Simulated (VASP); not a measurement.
Level of theory: PBE GGA, VASP's PBE PAW potentials (set 64) (plane waves; VASP).

Input for VASP

**POSCAR**
```
Ni3Fe
1.0
  3.5500000000   0.0000000000   0.0000000000
  0.0000000000   3.5500000000   0.0000000000
  0.0000000000   0.0000000000   3.5500000000
Fe Ni
1 3
Cart
  0.0370407000   0.0166708000   0.0444105000
  0.0101672000   1.7999139000   1.7500932000
  1.7668243500  -0.0307501000   1.7976028500
  1.7359713000   1.7641654000  -0.0421065500
```

**INCAR**
```
SYSTEM=Ni3Fe
PREC=Accurate; ENCUT=300; LREAL=.FALSE.
LASPH=.TRUE.
EDIFF=1E-6; NELM=100; ALGO=Normal
LMAXMIX=4
ISMEAR=-1; SIGMA=0.1
GGA=PE
MAGMOM=3.0 3*0.5
ISPIN=2
ISIF=2
LWAVE=.FALSE.; LCHARG=.FALSE.; LORBIT=11
```

File KPOINTS:
```
Automatic mesh
0
Gamma
 8 8 8
```

POTCAR, in this order: Fe Ni (PBE.64 set). Program: vasp_std.

The run wrote:

### OSZICAR
```
       N       E                     dE             d eps       ncg     rms          rms(c)
DAV:   1     0.181648042986E+03    0.18165E+03   -0.12165E+04 26920   0.138E+03
DAV:   2    -0.200838321566E+02   -0.20173E+03   -0.19419E+03 26301   0.307E+02
DAV:   3    -0.290571381908E+02   -0.89733E+01   -0.85650E+01 27018   0.881E+01
DAV:   4    -0.291792808179E+02   -0.12214E+00   -0.12176E+00 28480   0.993E+00
DAV:   5    -0.291823537475E+02   -0.30729E-02   -0.30724E-02 32044   0.137E+00    0.203E+01
DAV:   6    -0.270510729715E+02    0.21313E+01   -0.43784E+01 26966   0.985E+01    0.252E+01
DAV:   7    -0.299860151707E+02   -0.29349E+01   -0.26503E+01 30938   0.129E+02    0.277E+01
DAV:   8    -0.248392068536E+02    0.51468E+01   -0.17975E+01 30585   0.550E+01    0.624E+00
DAV:   9    -0.250609286298E+02   -0.22172E+00   -0.87602E-01 28255   0.119E+01    0.388E+00
DAV:  10    -0.250596729994E+02    0.12556E-02   -0.20990E-01 36384   0.123E+01    0.233E+00
DAV:  11    -0.250467637686E+02    0.12909E-01   -0.13665E-01 34772   0.109E+01    0.185E+00
DAV:  12    -0.250362646564E+02    0.10499E-01   -0.37813E-02 33016   0.560E+00    0.103E+00
DAV:  13    -0.250388200951E+02   -0.25554E-02   -0.68633E-03 31854   0.182E+00    0.347E-01
DAV:  14    -0.250387926353E+02    0.27460E-04   -0.20414E-03 34808   0.984E-01    0.145E-01
DAV:  15    -0.250387761385E+02    0.16497E-04   -0.59539E-04 32104   0.630E-01    0.121E-01
DAV:  16    -0.250388096514E+02   -0.33513E-04   -0.13526E-04 30117   0.304E-01    0.796E-02
DAV:  17    -0.250388087246E+02    0.92685E-06   -0.45222E-05 34780   0.147E-01    0.248E-02
DAV:  18    -0.250388113919E+02   -0.26673E-05   -0.84150E-06 27293   0.353E-02    0.238E-02
DAV:  19    -0.250388098586E+02    0.15333E-05   -0.38901E-06 20002   0.542E-02    0.334E-03
DAV:  20    -0.250388098896E+02   -0.31017E-07   -0.10887E-06 14822   0.103E-02
   1 F= -.25038810E+02 E0= -.24983983E+02  d E =-.109654E+00  mag=     4.7983
```

File OUTCAR:
```
------------------------ aborting loop because EDIFF is reached ----------------------------------------
  FORCE on cell =-STRESS in cart. coord.  units (eV):
  Direction    XX          YY          ZZ          XY          YZ          ZX
  --------------------------------------------------------------------------------------
  Total       -0.2263136     -0.1124438     -0.1852780      0.0682802     -0.0428487      0.0287911
  in kB       -8.1046860     -4.0268075     -6.6351296      2.4452351     -1.5344851      1.0310596
  external PRESSURE =      -6.2555410 kB  Pullay stress =       0.0000000 kB
  volume of cell :       44.74
      direct lattice vectors                 reciprocal lattice vectors
     3.550000000  0.000000000  0.000000000     0.281690141  0.000000000  0.000000000
     0.000000000  3.550000000  0.000000000     0.000000000  0.281690141  0.000000000
     0.000000000  0.000000000  3.550000000     0.000000000  0.000000000  0.281690141
 POSITION                                       TOTAL-FORCE (eV/Angst)
 -----------------------------------------------------------------------------------
      0.03704      0.01667      0.04441        -0.417419     -0.089001     -0.345986
      0.01017      1.79991      1.75009        -0.267105     -0.270228      0.176241
      1.76682      3.51925      1.79760         0.215760      0.334590     -0.211637
      1.73597      1.76417      3.50789         0.468764      0.024639      0.381382
 -----------------------------------------------------------------------------------
    total drift:                               -0.000410      0.000424     -0.000026
  FREE ENERGIE OF THE ION-ELECTRON SYSTEM (eV)
  ---------------------------------------------------
  free  energy   TOTEN  =       -25.0388098896 eV

  energy  without entropy=      -24.9291557945  energy(sigma->0) =      -24.98398284

 total charge

# of ion       s       p       d       tot
------------------------------------------
    1        0.474   0.501   6.107   7.081
    2        0.504   0.508   8.309   9.321
    3        0.504   0.508   8.309   9.320
    4        0.504   0.508   8.309   9.321
--------------------------------------------------
tot          1.985   2.024  31.034  35.043

 magnetization (x)

# of ion       s       p       d       tot
------------------------------------------
    1        0.012   0.001   2.886   2.899
    2       -0.015  -0.042   0.701   0.643
    3       -0.015  -0.042   0.700   0.643
    4       -0.015  -0.042   0.701   0.644
--------------------------------------------------
tot         -0.034  -0.126   4.989   4.828
```
(Selected blocks of OUTCAR.)

File OUTCAR:
```
 val. band max:        8.5086175129   @ k =   0.3750   0.5000   0.5000

 cond. band min:       8.5118593426   @ k =   0.0000  -0.2500   0.3750


 Fermi energy:         8.5099372198

 spin component 1

 k-point     1 :       0.0000    0.0000    0.0000
  band No.  band energies     occupation
      1      -0.5229      1.00000
      2       3.2614      1.00000
      3       3.2632      1.00000
      4       3.9178      1.00000
      5       3.9911      1.00000
      6       3.9942      1.00000
      7       3.9991      1.00000
      8       5.8188      1.00000
      9       5.8311      1.00000
     10       5.8476      1.00000
     11       6.8347      1.00000
     12       6.8480      1.00000
     13       7.6527      0.99981
     14       7.6644      0.99979
     15       7.6904      0.99972
     16       7.7782      0.99934
     17       7.7983      0.99919
     18       7.8037      0.99914
     19       7.8749      0.99826
     20       7.8761      0.99824
     21       7.8776      0.99821
     22      10.7751      0.00000
     23      10.7859      0.00000
     24      10.7981      0.00000
     25      17.3081      0.00000

 k-point     2 :       0.1250    0.0000    0.0000
  band No.  band energies     occupation
      1      -0.3219      1.00000
      2       3.3215      1.00000
      3       3.3555      1.00000
      4       3.9866      1.00000
      5       4.0377      1.00000
      6       4.0678      1.00000
      7       4.0799      1.00000
      8       5.7579      1.00000
      9       5.8820      1.00000
     10       5.8921      1.00000
     11       6.7615      1.00000
     12       6.8660      1.00000
     13       7.3824      0.99999
     14       7.3914      0.99999
     15       7.5887      0.99990
     16       7.6171      0.99987
     17       7.6693      0.99978
     18       7.7367      0.99956
     19       7.7476      0.99951
     20       7.8079      0.99911
     21       7.8801      0.99816
...
```

At this cut-off the stress carries a Pulay error, which pulls relaxed volumes low.

The structure is a typed Ni3Fe crystal. The cell was not relaxed at this level, atoms are displaced from their ideal sites.
